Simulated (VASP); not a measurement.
Computed with r2SCAN meta-GGA, VASP's PBE PAW potentials (set 64) (plane waves; VASP 6.6.1).

Input for VASP

**KPOINTS**
```
Automatic mesh
0
Gamma
8 8 8
0 0 0
```

### INCAR
```
# general
SYSTEM  = CdS
PREC    = Accurate
ENCUT   = 480   # plane-wave cut-off (eV)
LREAL   = .FALSE.   # projection in real space or not
LASPH   = .TRUE.

# electronic loop
EDIFF   = 1E-7
NELM    = 100
ALGO    = Normal
LMAXMIX = 4   # l cut-off of mixed one-centre charges
LMIXTAU = .TRUE.

# smearing
ISMEAR  = 0
SIGMA   = 0.05   # width (eV)

# functional
METAGGA = R2SCAN

# ions
IBRION  = 2   # conjugate gradients
NSW     = 40   # most ionic steps
ISIF    = 3
EDIFFG  = -0.01   # ionic stop
PSTRESS = 100

# output
LWAVE   = .FALSE.
LCHARG  = .FALSE.
```

### POSCAR
```
CdS
1.0
  0.0000000000   2.8236413956   2.8236413956
  2.8236413956   0.0000000000   2.8236413956
  2.8236413956   2.8236413956   0.0000000000
Cd S
1 1
Cart
  0.0000000000   0.0000000000   0.0000000000
  1.4118206978   1.4118206978   1.4118206978
```

POTCAR, in this order: Cd S (PBE.64 set). Program: vasp_std.

Task: What does the run give for the energy per atom (σ→0) and band gap (on the k-mesh)?

Result: 
```yaml
energy per atom (σ→0): -14.759 eV/atom
band gap (on the k-mesh): 1.81 eV
```

OSZICAR:
```
...
DAV:  14    -0.295176452377E+02   -0.44930E-03   -0.13541E-04   774   0.124E-01    0.613E-03
DAV:  15    -0.295176677983E+02   -0.22561E-04   -0.21044E-05   819   0.473E-02    0.480E-03
DAV:  16    -0.295176647844E+02    0.30139E-05   -0.26336E-06   789   0.176E-02    0.395E-03
DAV:  17    -0.295176695913E+02   -0.48069E-05   -0.18461E-06   764   0.147E-02    0.266E-03
DAV:  18    -0.295176704626E+02   -0.87132E-06   -0.43531E-07   774   0.838E-03    0.725E-04
DAV:  19    -0.295176703555E+02    0.10709E-06   -0.10981E-07   557   0.335E-03    0.348E-04
DAV:  20    -0.295176704304E+02   -0.74835E-07   -0.12677E-08   397   0.118E-03
   1 F= -.26707401E+02 E0= -.26707401E+02  d E =-.267074E+02
```

The compound is CdS in the zinc blende structure, a metastable form; wurtzite is the usual one at ambient pressure, and rock salt is the stable one at 10 GPa. It was relaxed first under an external pressure of 10 GPa. F and E0 in the last line of OSZICAR are the enthalpy of the cell, with the PV term; the energy per atom leaves that term out.
